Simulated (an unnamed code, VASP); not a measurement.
# Ti in two plane-wave programs, part 2 of 2

Wanted: the spread between two codes on one cell, functional and k mesh. Of the first pair: The structure shown is the start of the unnamed-code relaxation below; VASP solves that cell, so the two are compared at the walk's first step.

VASP 6.6.1 and the unnamed code.

So far: The starting structure; the unnamed code: relaxation, PBE; VASP: single point, PBE, start cell, pair 1.

### 3. VASP: single point, PBE, start cell, pair 1 (continued)

Level of this step: PBE; plane waves and PAW (Ti_sv) (VASP).

Numbers of over 12 decimals in the logs are rounded to 6 here.

OUTCAR, selected parts (step 3):

```text
ion  position               nearest neighbor table
   1  0.000  0.000  0.659-   2 2.88   2 2.88   2 2.88
   2  0.667  0.667  0.553-   3 2.88   1 2.88   3 2.88   1 2.88   3 2.88   1 2.88
   3  0.000  0.000  0.447-   2 2.88   4 2.88   2 2.88   4 2.88   2 2.88   4 2.88
   4  0.667  0.667  0.341-   3 2.88   3 2.88   3 2.88

  LATTYP: Found a hexagonal cell.
 ALAT       =     2.9400000000
 C/A-ratio  =     7.4744897960

 Subroutine GETGRP returns: Found 12 space group operations
 (whereof  6 operations were pure point group operations)

The static configuration has the point symmetry C_3v.
 The point group associated with its full space group is D_3d.

 Found     37 irreducible k-points:

   k-points           NKPTS =     37   k-points in BZ     NKDIM =     37   number of bands    NBANDS=     30

   dimension x,y,z NGX =    20 NGY =   20 NGZ =  144
   dimension x,y,z NGXF=    40 NGYF=   40 NGZF=  288

   ENCUT  =  400.0 eV  29.40 Ry    5.42 a.u.   4.79  4.79 35.84*2*pi/ulx,y,z

   NELECT =      48.0000    total number of electrons

 k-points in reciprocal lattice and weights: Automatic mesh
   0.00000000  0.00000000  0.00000000       0.003
   0.05555556  0.00000000  0.00000000       0.019
   0.11111111  0.00000000  0.00000000       0.019
   0.16666667  0.00000000  0.00000000       0.019
   0.22222222  0.00000000  0.00000000       0.019
   0.27777778  0.00000000  0.00000000       0.019
   0.33333333  0.00000000  0.00000000       0.019
   0.38888889  0.00000000  0.00000000       0.019
   0.44444444  0.00000000  0.00000000       0.019
[...]
-0.38888889  0.27777778  0.00000000       0.037
  -0.33333333  0.33333333  0.00000000       0.006

 dipolmoment           0.000000      0.000000      0.000002 electrons x Angstroem

 average (electrostatic) potential at core
       1 -79.8632       2 -79.6314       3 -79.6314       4 -79.8632

 E-fermi :   1.1045

 k-point     1 :       0.0000    0.0000    0.0000
  band No.  band energies     occupation
    ...
     18      -3.6915      2.00000
     19      -2.5134      2.00000
     20      -1.6914      2.00000
     21       0.9599      1.89490
     22       1.1037      1.00808
     23       1.4372      0.00257
     24       1.7021      0.00001
     25       1.8056      0.00000
     26       1.8057      0.00000
     27       1.8521      0.00000
    ...

 k-point     2 :       0.0556    0.0000    0.0000
  band No.  band energies     occupation
    ...
     18      -3.6101      2.00000
     19      -2.4340      2.00000
     20      -1.6166      2.00000
     21       0.9470      1.91774
     22       1.0946      1.09819
     23       1.3858      0.00717
     24       1.5670      0.00019
     25       1.7307      0.00001
     26       1.7557      0.00000
     27       1.8539      0.00000
    ...

 k-point     3 :       0.1111    0.0000    0.0000
  band No.  band energies     occupation
    ...
     18      -3.3719      2.00000
     19      -2.2038      2.00000
     20      -1.4017      2.00000
     21       0.8773      1.97896
     22       0.9946      1.79997
     23       1.2825      0.05525
     24       1.3582      0.01242
     25       1.5141      0.00055
     26       1.6089      0.00008
     27       1.8445      0.00000
    ...

  Total       -2.0526661     -2.0526661     -2.4094902      0.0000000      0.0000000     -0.0000000
  in kB      -19.9928501    -19.9928501    -23.4682966      0.0000000      0.0000000     -0.0000000
  external PRESSURE =     -21.1513322 kB  Pullay stress =       0.0000000 kB

  energy-cutoff  :      400.00
  volume of cell :      164.50
      direct lattice vectors                 reciprocal lattice vectors
     2.940000000  0.000000000  0.000000000     0.340136054 -0.196377643  0.000000000
     1.470000000  2.546114687  0.000000000     0.000000000  0.392755285  0.000000000
     0.000000000  0.000000000 21.975000000     0.000000000  0.000000000  0.045506257

 POSITION                                       TOTAL-FORCE (eV/Angst)
 -----------------------------------------------------------------------------------
      0.00000      0.00000     14.47500         0.000000      0.000000     -0.527254
      2.94000      1.69741     12.15000        -0.000000     -0.000000      0.701595
      0.00000      0.00000      9.82500         0.000000      0.000000     -0.701595
      2.94000      1.69741      7.50000        -0.000000     -0.000000      0.527254
 -----------------------------------------------------------------------------------
    total drift:                               -0.001308     -0.000755      0.000308

  FREE ENERGIE OF THE ION-ELECTRON SYSTEM (eV)
  ---------------------------------------------------
  free  energy   TOTEN  =       -29.3979010648 eV

  energy  without entropy=      -29.3254111967  energy(sigma->0) =      -29.36165613

 vacuum level on the upper side and lower side of the slab         5.564         5.564

 total charge
# of ion       s       p       d       tot
------------------------------------------
    1        2.248   6.063   1.880  10.190
    2        2.245   6.123   1.875  10.243
    3        2.245   6.123   1.875  10.243
    4        2.248   6.063   1.880  10.190
--------------------------------------------------
tot          8.985  24.371   7.509  40.865

[... 3 further parts left out ...]
```

### 4. Side by side

Known differences besides the potentials themselves: the cutoff is 420 eV in the unnamed code and 400 eV in VASP. Total energies have different zeros and are not compared.

Forces (eV/Å; atoms numbered as in POSCAR):

| atom | unnamed code x, y, z | VASP x, y, z |
| --- | --- | --- |
| Ti1 | 0.000, 0.000, -0.520 | 0.000, 0.000, -0.527 |
| Ti2 | 0.000, 0.000, 0.701 | 0.000, 0.000, 0.702 |
| Ti3 | 0.000, 0.000, -0.701 | 0.000, 0.000, -0.702 |
| Ti4 | 0.000, 0.000, 0.520 | 0.000, 0.000, 0.527 |

The forces differ by 2.9 meV/Å r.m.s., which is 0.8 % of the r.m.s. force of 0.358 eV/Å (both taken over all components). Where the cell holds vacuum, a pressure given here is an average over it and none of the material.

### 5. The unnamed code: relaxation, PBE

This run makes the geometry at which the two programs are then compared.

The structure compared here is the end of the unnamed-code relaxation.

This is the run of step 2 again, met here at its other cell.

### 6. VASP: single point, PBE, relaxed atoms in a fixed cell, pair 2

The same cell, functional, mesh and smearing now go to VASP, with its own data sets.

The input, INCAR:

```
SYSTEM = Ti
PREC = Accurate
ENCUT = 400
EDIFF = 1E-06
NELM = 120
ISMEAR = -1
SIGMA = 0.05
LREAL = .FALSE.
ALGO = Normal
GGA = PE
NBANDS = 30
LASPH = .TRUE.
LORBIT = 11
LWAVE = .FALSE.
LCHARG = .FALSE.
ISIF = 2
LDIPOL = .TRUE.
IDIPOL = 3
DIPOL = 0.5 0.5 0.501
LVHAR = .TRUE.
GGA_COMPAT = .FALSE.
NELMDL = -8
KPAR = 4
```

The input, POSCAR:

```
Ti
1.0
    2.9400000000      0.0000000000      0.0000000000
    1.4700000000      2.5461146871      0.0000000000
    0.0000000000      0.0000000000     21.9750000000
Ti
4
Direct
    0.0000000000      0.0000000000      0.6552538951
    0.6666666667      0.6666666667      0.5568886613
    0.0000000000      0.0000000000      0.4470989760
    0.6666666667      0.6666666667      0.3412969280
```

The input, KPOINTS:

```
Automatic mesh
0
Gamma
18 18 1
0 0 0
```

PAW data sets: Ti_sv (PBE family, release 64).

Run with:

```sh
mpirun -np 4 vasp_std
```

The log of the run:

```text
[... set-up lines as in an earlier step ...]
 entering main loop
       N       E                     dE             d eps       ncg     rms          rms(c)
DAV:   1     0.524402541461E+03    0.52440E+03   -0.24092E+04  2596   0.142E+03
DAV:   2     0.414946335178E+02   -0.48291E+03   -0.47281E+03  2340   0.477E+02
DAV:   3    -0.232547354495E+02   -0.64749E+02   -0.62939E+02  3824   0.149E+02
DAV:   4    -0.342261648021E+02   -0.10971E+02   -0.10851E+02  3374   0.526E+01
[...]
DAV:  32    -0.294542506184E+02   -0.24129E-05   -0.28606E-07  1322   0.470E-03    0.143E-03
DAV:  33    -0.294542517389E+02   -0.11204E-05   -0.15624E-07  1306   0.375E-03    0.782E-04
DAV:  34    -0.294542521320E+02   -0.39310E-06   -0.73971E-08  1290   0.201E-03
   1 F= -.29454252E+02 E0= -.29421020E+02  d E =-.664639E-01
```

OUTCAR, selected parts (step 6):

```text
  Total       -1.5830852     -1.5830852     -1.8242859      0.0000000      0.0000000      0.0000000
  in kB      -15.4191596    -15.4191596    -17.7684403      0.0000000      0.0000000      0.0000000
  external PRESSURE =     -16.2022532 kB  Pullay stress =       0.0000000 kB

 POSITION                                       TOTAL-FORCE (eV/Angst)
 -----------------------------------------------------------------------------------
      0.00000      0.00000     14.39920         0.000000      0.000000      0.001605
      2.94000      1.69741     12.23763         0.000000      0.000000     -0.003800
      0.00000      0.00000      9.82500         0.000000      0.000000     -0.614379
      2.94000      1.69741      7.50000        -0.000000     -0.000000      0.616574
 -----------------------------------------------------------------------------------
    total drift:                               -0.000001     -0.000001      0.001703

  FREE ENERGIE OF THE ION-ELECTRON SYSTEM (eV)
  ---------------------------------------------------
  free  energy   TOTEN  =       -29.4542521320 eV

  energy  without entropy=      -29.3877882727  energy(sigma->0) =      -29.42102020

[... 2 parts as in an earlier step ...]

[... 1 further part left out ...]
[key lines of the parts left out:]
E-fermi :   1.1101
```

### 7. Side by side

Both answers:

| quantity | unnamed code | VASP | difference |
| --- | --- | --- | --- |
| work function, lower of the two faces (eV) | 4.41 | 4.40 | 0.00 |
| work function, higher of the two faces (eV) | 4.48 | 4.48 | 0.00 |

Forces (eV/Å; atoms numbered as in POSCAR):

| atom | unnamed code x, y, z | VASP x, y, z |
| --- | --- | --- |
| Ti1 | 0.000, 0.000, 0.001 | 0.000, 0.000, 0.002 |
| Ti2 | 0.000, 0.000, 0.005 | 0.000, 0.000, -0.004 |
| Ti3 | 0.000, 0.000, -0.615 | 0.000, 0.000, -0.614 |
| Ti4 | 0.000, 0.000, 0.609 | 0.000, 0.000, 0.617 |

The forces differ by 3.4 meV/Å r.m.s., which is 1.4 % of the r.m.s. force of 0.251 eV/Å (both taken over all components). Where the cell holds vacuum, a pressure given here is an average over it and none of the material.

### 8. What came out

* r.m.s. force difference (single point, PBE, start cell, pair 1): 0.80 % of the r.m.s. force
* r.m.s. force difference (single point, PBE, relaxed atoms in a fixed cell, pair 2): 1.4 % of the r.m.s. force

What this shows: The r.m.s. force difference is 1.4 % of the r.m.s. force (single point, PBE, relaxed atoms in a fixed cell, pair 2), within the 3 % picked in this series as the mark of a large difference. Such differences can come from data sets, numerical settings and the points named under the comparisons, not from the functional's error against experiment.

[Lines on the potential files, build, host, timing and source positions are cut from VASP's logs without a mark.]

[Logs are printed without paths, hosts, clocks, repeated set-up lines and the standing remarks that a program may print on its own settings, such as how far it seeks lower states.]

[Hosts, paths, dates, database ids (printed as entryN), source tags and the programs' standing remarks are cut or masked in the printed files.]

[VASP runs that did not converge can be left out without a line of their own.]
